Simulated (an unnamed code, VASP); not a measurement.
**Two plane-wave programs on Sc2PN**

File POSCAR:

```
Sc2PN
1.0
    3.4951560809      0.0000000000      0.0000000000
    0.0000000000      3.4951560809      0.0000000000
    0.0000000000      0.0000000000      4.9884601671
N Sc P
1 2 1
Direct
    0.0000000000      0.0000000000      0.0000000000
    0.0000000000      0.0000000000      0.5000000000
    0.5000000000      0.5000000000      0.0000000000
    0.5000000000      0.5000000000      0.5000000000
```

File INCAR.step1:

```
SYSTEM = Sc2PN
ALGO = Normal
EDIFF = 1E-4
ENCUT = 520
GGA = PE
ISMEAR = -1
LASPH = .True.
LCHARG = .False.
LREAL = .False.
LWAVE = .True.
NBANDS = 24
NELM = 80
PREC = Accurate
SIGMA = 0.02
```

Contents of INCAR.step2:

```
SYSTEM = Sc2PN
ALGO = Normal
EDIFF = 1E-7
ENCUT = 520
ISIF = 2
ISMEAR = -1
ISTART = 1
LASPH = .True.
LCHARG = .False.
LMIXTAU = .True.
LREAL = .False.
LWAVE = .False.
METAGGA = R2SCAN
NBANDS = 24
NELM = 80
PREC = Accurate
SIGMA = 0.02
```

The input KPOINTS:

```
k-points
0
Gamma
  8 8 6
  0 0 0
```

Input for the unnamed code:

```yaml
crystal:
  lattice:
    - [3.4951560809, 0.0, 0.0]
    - [0.0, 3.4951560809, 0.0]
    - [0.0, 0.0, 4.9884601671]
  atoms:
    - { symbol: "N", position: [0.0, 0.0, 0.0] }
    - { symbol: Sc, position: [0.0, 0.0, 0.5] }
    - { symbol: P, position: [0.5, 0.5, 0.5] }
    - { symbol: Sc, position: [0.5, 0.5, 0.0] }
kpoints:
  mp_grid: { grid: [8, 8, 6] }
  band_path:
    path:
      - [0.0, 0.0, 0.0]
      - [0.0, 0.5, 0.0]
      - [0.5, 0.5, 0.0]
      - [0.0, 0.0, 0.5]
      - [0.0, 0.5, 0.5]
      - [0.5, 0.5, 0.5]
    npoints: 1
hamiltonian:
  xc: r2scan
scf:
  occupations: { method: fermi_dirac, width: 0.02 }
  n_extra_bands: 5
output:
  forces: true
  stress: true
  eigenvalues: true
  write_density: true
  write_potential: true
  elf: true
  volumetric_format: npy
```

Alike in both runs: task single point; functional r2SCAN; k mesh 8 × 8 × 6; occupations fermi-dirac, width 0.02 eV; no spin polarisation.

```csv
,VASP,unnamed code
version,VASP 6.6.1,unnamed code
potentials or method,"VASP PAW PBE potentials, release 64 (N, Sc_sv, P)","plane waves, PAW"
plane-wave cutoff (eV),520,500
valence electrons in the cell,32,32
```

The unnamed code gave:

| Property | Result |
| --- | --- |
| pressure (GPa) | 0.1 |

Task: What did VASP give for the same quantities?

Result: Pressure (GPa): 0.7.

Caveats: the PAW data sets were made with another functional, which shifts forces and pressure a little (VASP).

Time and hardware:

- unnamed code: 4.8 s of wall time on 2 threads of an Intel Xeon 6975P-C (Granite Rapids), started by `dft run input.yaml --threads 2 --pin off --max-ram 2211MiB --backend cpu --events-out ev --progress --plain --runs-dir out`.

Each time is that of a single run on a host shared with other jobs, which can slow it. A run may also have computed things that aren't shown. The unnamed code was a development build. These times show the scale of the cost.
